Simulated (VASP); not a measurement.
# Mn in VASP: notebook

The runs below take Mn through single point, with PBE.

All numbers are computed with VASP 6.6.1; they aren't measurements. Logs are shortened: lines on timing, memory, paths and dates and some standing lists are left out, and cuts for length are marked.

### 1 Starting point

The cell holds a slab with vacuum, 1 atom: a = 3.153 Å, b = 3.153 Å, c = 14.000 Å, α = 90.00°, β = 90.00°, γ = 90.00°.

The cell was built by a generator and needn't be a form met in nature.

### 2 Single point, PBE

The input, INCAR:

```
SYSTEM = Mn
PREC = Accurate
ENCUT = 520
EDIFF = 1E-6
ISMEAR = -1
SIGMA = 0.05
LREAL = .FALSE.
LASPH = .TRUE.
NELM = 60
ALGO = Normal
ISIF = 2
LWAVE = .FALSE.
LCHARG = .TRUE.
GGA = PE
LELF = .TRUE.
LVHAR = .TRUE.
NBANDS = 12
```

The input, KPOINTS:

```
Automatic mesh
0
G
  10 10 1
  0 0 0
```

The input, POSCAR:

```
Mn
1.0
    3.1528757200      0.0000000000      0.0000000000
    0.0000000000      3.1528757200      0.0000000000
    0.0000000000      0.0000000000     14.0000000000
Mn
1
Direct
    0.0000000000      0.0000000000      0.5000000000
```

Potentials or basis: VASP PAW PBE potentials, release 64 (Mn_pv).

Started as:

```
cat potpaw_PBE.64/Mn_pv/POTCAR > POTCAR
mpirun -np 1 vasp_std > vasp.out
```

OUTCAR:

```text
SYSTEM = Mn
   PREC = Accurate
   ENCUT = 520
   EDIFF = 1E-6
   ISMEAR = -1
   LREAL = .FALSE.
   LASPH = .TRUE.
   NELM = 60
   ISIF = 2
   GGA = PE

 ion  position               nearest neighbor table
   1  0.000  0.000  0.500-

  LATTYP: Found a simple tetragonal cell.
 ALAT       =     3.1528757200
 C/A-ratio  =     4.4403906920

  Lattice vectors:

 A1 = (   3.1528757200,   0.0000000000,   0.0000000000)
 A2 = (   0.0000000000,   3.1528757200,   0.0000000000)
 A3 = (   0.0000000000,   0.0000000000,  14.0000000000)

Analysis of symmetry for initial positions (statically):
=====================================================================
 Subroutine PRICEL returns:
 Original cell was already a primitive cell.

 Routine SETGRP: Setting up the symmetry group for a
 simple tetragonal supercell.

 Subroutine GETGRP returns: Found 16 space group operations
 (whereof 16 operations were pure point group operations)
 out of a pool of 16 trial point group operations.

The static configuration has the point symmetry D_4h.

Analysis of symmetry for dynamics (positions and initial velocities):
=====================================================================
 Subroutine PRICEL returns:
 Original cell was already a primitive cell.

 Routine SETGRP: Setting up the symmetry group for a
 simple tetragonal supercell.

 Subroutine GETGRP returns: Found 16 space group operations
 (whereof 16 operations were pure point group operations)
 out of a pool of 16 trial point group operations.

The dynamic configuration has the point symmetry D_4h.

 Subroutine INISYM returns: Found 16 space group operations
 (whereof 16 operations are pure point group operations),
 and found     1 'primitive' translations

----------------------------------------------------------------------------------------

                                     Primitive cell

  volume of cell :     139.1688

  direct lattice vectors                    reciprocal lattice vectors
     3.152875720  0.000000000  0.000000000     0.317170764  0.000000000  0.000000000
     0.000000000  3.152875720  0.000000000     0.000000000  0.317170764  0.000000000
     0.000000000  0.000000000 14.000000000     0.000000000  0.000000000  0.071428571

  length of vectors
     3.152875720  3.152875720 14.000000000     0.317170764  0.317170764  0.071428571

  position of ions in fractional coordinates (direct lattice)
     0.000000000  0.000000000  0.500000000

  ion indices of the primitive-cell ions
   primitive index   ion index
                 1           1

----------------------------------------------------------------------------------------

 KPOINTS: Automatic mesh

Automatic generation of k-mesh.
 Grid dimensions read from file:
 generate k-points for:   10   10    1

 Generating k-lattice:

  Cartesian coordinates                     Fractional coordinates (reciprocal lattice)
     0.031717076  0.000000000  0.000000000     0.100000000  0.000000000  0.000000000
     0.000000000  0.031717076  0.000000000     0.000000000  0.100000000  0.000000000
     0.000000000  0.000000000  0.071428571     0.000000000  0.000000000  1.000000000

  Length of vectors
     0.031717076  0.031717076  0.071428571

  Shift w.r.t. Gamma in fractional coordinates (k-lattice)
     0.000000000  0.000000000  0.000000000

 Subroutine IBZKPT returns following result:
 ===========================================

 Found     21 irreducible k-points:

 Following reciprocal coordinates:
            Coordinates               Weight
  0.000000  0.000000  0.000000      1.000000
  0.100000  0.000000  0.000000      4.000000
  0.200000  0.000000  0.000000      4.000000
  0.300000  0.000000  0.000000      4.000000
  0.400000  0.000000  0.000000      4.000000
  0.500000  0.000000  0.000000      2.000000
[... 13 lines left out ...]
  0.500000  0.400000  0.000000      4.000000
  0.500000  0.500000  0.000000      1.000000
   k-points           NKPTS =     21   k-points in BZ     NKDIM =     21   number of bands    NBANDS=     12
   number of dos      NEDOS =    301   number of ions     NIONS =      1
   total plane-waves  NPLWV =  62208
   dimension x,y,z NGX =    24 NGY =   24 NGZ =  108
   dimension x,y,z NGXF=    48 NGYF=   48 NGZF=  216
   ions per type =               1
   NGX,Y,Z   is equivalent  to a cutoff of  12.65, 12.65, 12.82 a.u.
   NGXF,Y,Z  is equivalent  to a cutoff of  25.31, 25.31, 25.65 a.u.
 SYSTEM =  Mn
   PREC   = accura    normal or accurate (medium, high low for compatibility)
   ISTART =      0    job   : 0-new  1-cont  2-samecut
   ICHARG =      2    charge: 1-file 2-atom 10-const
   ISPIN  =      1    spin polarized calculation?
   LNONCOLLINEAR =      F non collinear calculations
   LSORBIT =      F    spin-orbit coupling
   LASPH  =      T    aspherical Exc in radial PAW
   ENCUT  =  520.0 eV  38.22 Ry    6.18 a.u.   5.86  5.86 26.03*2*pi/ulx,y,z
   NELM   =     60;   NELMIN=  2; NELMDL= -5     # of ELM steps
   EDIFF  = 0.1E-05   stopping-criterion for ELM
   LREAL  =      F    real-space projection
   EDIFFG = 0.1E-04   stopping-criterion for IOM
   NSW    =      0    number of steps for IOM
   IBRION =     -1    ionic relax: 0-MD 1-quasi-New 2-CG
   NFREE  =      0    steps in history (QN), initial steepest desc. (CG)
   ISIF   =      2    stress and relaxation
   ISYM   =      2    0-nonsym 1-usesym 2-fastsym
   POTIM  = 0.5000    time-step for ionic-motion
   TEBEG  =    0.0;   TEEND  =   0.0 temperature during run
   PSTRESS=    0.0 pullay stress
   NELECT =      13.0000    total number of electrons
   NUPDOWN=      -1.0000    fix difference up-down
   EMIN   =  10.00;   EMAX   =-10.00  energy-range for DOS
   EFERMI =   0.00;   METHOD = LEGACY
   ISMEAR =    -1;   SIGMA  =   0.05  broadening in eV -4-tet -1-fermi 0-gaus
   EFERMI_NEDOS =   21; number of points for ismear=-14 and -15
   IALGO  =     38    algorithm
   IMIX   =      4    mixing-type and parameters
     AMIX     =   0.40;   BMIX     =  1.00
     AMIX_MAG =   1.60;   BMIX_MAG =  1.00
  volume/ion in A,a.u.               =     139.17       939.16
  Fermi-wavevector in a.u.,A,eV,Ry     =   0.742806  1.403700  7.507160  0.551761
  Thomas-Fermi vector in A             =   1.837772
   LORBIT       =      0    0 simple, 1 ext, 2 COOP (PROOUT), +10 PAW based schemes
   GGA     = PE    functional components
   LHFCALC =     F    Hartree Fock is set to
   AEXX    =    0.0000 exact exchange contribution
   IVDW    =     0    specifies the selected vdW correction
   LEPSILON=     F    determine dielectric tensor
   LRPA    =     F    only Hartree local field effects (RPA)
 non-spin polarized calculation
  energy-cutoff  :      520.00
  volume of cell :      139.17
 maximum number of plane-waves:      3792
 NGX is ok and might be reduce to    24
   NGX = 11   NGY = 11   NGZ = 53

 number of electron      12.9999974 magnetization

 Free energy of the ion-electron system (eV)
  ---------------------------------------------------
  ext. energy  EPLUGINS =         0.00000000
  ---------------------------------------------------
  free energy    TOTEN  =        -3.57139312 eV

  energy without entropy =       -3.48406774  energy(sigma->0) =       -3.52773043

 E-fermi :  -3.2379     XC(G=0):  -2.8024

 val. band max:       -3.2573745094   @ k =   0.4000   0.0000   0.0000
 cond. band min:      -3.2341116251   @ k =   0.4000   0.1000   0.0000
 fundamental gap:      0.0232628843
 Fermi energy:        -3.2378791696

 k-point     1 :       0.0000    0.0000    0.0000
  band No.  band energies     occupation
      1     -50.7814      2.00000
      2     -50.7814      2.00000
      3     -50.7397      2.00000
      4      -6.1359      2.00000
      5      -4.1148      2.00000
      6      -3.5240      1.99348
      7      -2.9865      0.01302
      8      -2.9865      0.01302
      9      -2.7724      0.00018
     10      -1.6793      0.00000
     11       0.9402      0.00000
     12       2.1020      0.00000

 k-point     2 :       0.1000    0.0000    0.0000
  band No.  band energies     occupation
      1     -50.7843      2.00000
      2     -50.7812      2.00000
      3     -50.7394      2.00000
      4      -5.9726      2.00000
      5      -4.0680      2.00000
      6      -3.4974      1.98893
      7      -3.1136      0.15361
      8      -2.9808      0.01164
      9      -2.8136      0.00041
     10      -1.4408      0.00000
     11       1.0857      0.00000
     12       2.2605      0.00000

 k-point     3 :       0.2000    0.0000    0.0000
  band No.  band energies     occupation
      1     -50.7918      2.00000
      2     -50.7807      2.00000
      3     -50.7388      2.00000
      4      -5.5059      2.00000
      5      -3.9238      2.00000
      6      -3.4252      1.95393
      7      -3.3552      1.82537
      8      -2.9661      0.00867
      9      -2.9187      0.00337
     10      -0.8531      0.00000
     11       1.5235      0.00000
     12       2.7290      0.00000

 k-point     4 :       0.3000    0.0000    0.0000
  band No.  band energies     occupation
      1     -50.8010      2.00000
      2     -50.7800      2.00000
      3     -50.7380      2.00000
      4      -4.8549      2.00000
      5      -3.6176      1.99899
      6      -3.5749      1.99764
      7      -3.3286      1.71997
      8      -3.0435      0.04018
      9      -2.9477      0.00602
     10      -0.0307      0.00000
     11       2.2312      0.00000
     12       2.4340      0.00000

 k-point     5 :       0.4000    0.0000    0.0000
  band No.  band energies     occupation
      1     -50.8084      2.00000
      2     -50.7794      2.00000
      3     -50.7374      2.00000
      4      -4.3745      2.00000
      5      -3.7212      1.99987
      6      -3.2574      1.19252
      7      -3.1408      0.25099
      8      -2.9329      0.00447
      9      -2.8644      0.00114
     10       0.4064      0.00000
     11       0.9528      0.00000
     12       3.2995      0.00000
[... 183 lines left out ...]
      1     -50.8095      2.00000
      2     -50.7984      2.00000
      3     -50.7356      2.00000
      4      -3.9507      2.00000
      5      -3.6227      1.99909
      6      -3.3548      1.82402
      7      -3.1925      0.57471
      8      -3.0398      0.03734
      9      -0.2940      0.00000
     10      -0.1677      0.00000
     11       3.2373      0.00000
     12       4.7157      0.00000

 k-point    19 :       0.4000    0.4000    0.0000
  band No.  band energies     occupation
      1     -50.8061      2.00000
      2     -50.8060      2.00000
      3     -50.7352      2.00000
      4      -4.0734      2.00000
      5      -3.5393      1.99519
      6      -3.4893      1.98698
      7      -3.1110      0.14659
      8      -2.7550      0.00013
      9      -0.7651      0.00000
     10       1.6740      0.00000
     11       3.4738      0.00000
     12       3.8133      0.00000

 k-point    20 :       0.5000    0.4000    0.0000
  band No.  band energies     occupation
      1     -50.8089      2.00000
      2     -50.8058      2.00000
      3     -50.7350      2.00000
      4      -4.1221      2.00000
      5      -3.5649      1.99711
      6      -3.4927      1.98783
      7      -3.0933      0.10515
      8      -2.6354      0.00001
      9       0.4145      0.00000
     10       0.6669      0.00000
     11       3.9391      0.00000
     12       4.2644      0.00000

 k-point    21 :       0.5000    0.5000    0.0000
  band No.  band energies     occupation
      1     -50.8086      2.00000
      2     -50.8086      2.00000
      3     -50.7347      2.00000
      4      -4.1807      2.00000
      5      -3.5427      1.99551
      6      -3.5427      1.99551
      7      -3.0747      0.07362
      8      -2.4689      0.00000
      9       1.0993      0.00000
     10       1.0993      0.00000
     11       2.8158      0.00000
     12       4.7795      0.00000

------------------------ aborting loop because EDIFF is reached ----------------------------------------

  FORCE on cell =-STRESS in cart. coord.  units (eV):
  Direction    XX          YY          ZZ          XY          YZ          ZX
  --------------------------------------------------------------------------------------
  -------------------------------------------------------------------------------------
  Total       -4.9977553     -4.9977553     -0.0046731      0.0000000      0.0000000     -0.0000000
  in kB      -57.5365515    -57.5365515     -0.0537992      0.0000000      0.0000000     -0.0000000
  external PRESSURE =     -38.3756341 kB  Pullay stress =       0.0000000 kB

 VOLUME and BASIS-vectors are now :
 -----------------------------------------------------------------------------
  energy-cutoff  :      520.00
  volume of cell :      139.17
      direct lattice vectors                 reciprocal lattice vectors
     3.152875720  0.000000000  0.000000000     0.317170764  0.000000000  0.000000000
     0.000000000  3.152875720  0.000000000     0.000000000  0.317170764  0.000000000
     0.000000000  0.000000000 14.000000000     0.000000000  0.000000000  0.071428571

 POSITION                                       TOTAL-FORCE (eV/Angst)
 -----------------------------------------------------------------------------------
      0.00000      0.00000      7.00000         0.000000      0.000000      0.000000
 -----------------------------------------------------------------------------------
    total drift:                                0.000000     -0.000000      0.000000

  FREE ENERGIE OF THE ION-ELECTRON SYSTEM (eV)
  ---------------------------------------------------
  free  energy   TOTEN  =        -3.5713931223 eV

  energy  without entropy=       -3.4840677364  energy(sigma->0) =       -3.52773043
```

Run time: 23 s. Hardware: 1 thread of Intel Xeon 6975P-C (Granite Rapids), shared host; peak memory 0.24 GiB.

Results:

```yaml
Free_energy: -3.5714 eV
Band_gap_on_the_k_mesh: none (metal or under the smearing width)
```

Caveat: the run has no spin polarisation. Spin polarisation is off, so any magnetic state and its effect on volume and gap are missing.

### 3 Single point, PBE, collinear spin, typed start

This run uses another cell than the first one, of 122.26 Å³/atom, 0.879 times its volume.

The input, INCAR:

```
SYSTEM = Mn
PREC = Accurate ; ENCUT = 520
EDIFF = 1E-6 ; ISMEAR = -1
SIGMA = 0.05 ; LREAL = .False.
LASPH = .True. ; NELM = 150
ALGO = Normal ; ISIF = 2
LWAVE = .False. ; LCHARG = .False.
ISPIN = 2 ; MAGMOM = 3.5
LORBIT = 11 ; LMAXMIX = 4
GGA = PE ; NBANDS = 16
```

The input, KPOINTS:

```
regular mesh
0
Gamma
  10 10 1
  0 0 0
```

The input, POSCAR:

```
Mn
1.0
    2.9551456400      0.0000000000      0.0000000000
    0.0000000000      2.9551456400      0.0000000000
    0.0000000000      0.0000000000     14.0000000000
Mn
1
Direct
    0.0000000000      0.0000000000      0.5000000000
```

Potentials or basis: VASP PAW PBE potentials, release 64 (Mn_pv).

Started as:

```
cat potpaw_PBE.64/Mn_pv/POTCAR > POTCAR
mpirun -np 1 vasp_std > vasp.out
```

Wall time 94 s (1 thread of Intel Xeon 6975P-C (Granite Rapids), shared host); peak memory 0.29 GiB.

The run converged. Its results:

| Quantity | Value |
| --- | --- |
| Free energy | -6.6749 eV |
| Band gap on the k mesh | none (metal or under the smearing width) |
| Net moment | 4.53 μB per cell |
| Site moments | Mn +4.11 μB |
| Valence electrons inside the program's atomic spheres | Mn 11.30 |

Levels at points of the mesh, in eV from the Fermi level:
Spin up:
```csv
k point,band 6,band 7,band 8,band 9,band 10,band 11,band 12,band 13
"(0.00, 0.00, 0.00)",-3.31,-2.68,-2.68,-1.94,-0.32,2.74,3.82,4.42
"(0.50, 0.00, 0.00)",-2.89,-2.61,-2.42,-0.13,0.90,3.42,5.62,6.91
"(0.50, 0.50, 0.00)",-3.31,-2.86,-1.47,3.33,3.33,5.39,7.19,7.40
```
Spin down:
| k point | band 1 | band 2 | band 3 | band 4 | band 5 | band 6 | band 7 | band 8 | band 9 |
| --- | --- | --- | --- | --- | --- | --- | --- | --- | --- |
| (0.00, 0.00, 0.00) | -46.33 | -46.09 | -46.09 | -3.92 | -0.32 | 0.28 | 0.58 | 1.53 | 1.53 |
| (0.50, 0.00, 0.00) | -46.32 | -46.16 | -46.08 | -0.84 | 0.04 | 0.42 | 0.91 | 1.29 | 1.63 |
| (0.50, 0.50, 0.00) | -46.32 | -46.16 | -46.16 | -0.68 | 0.56 | 0.56 | 1.24 | 2.28 | 4.33 |
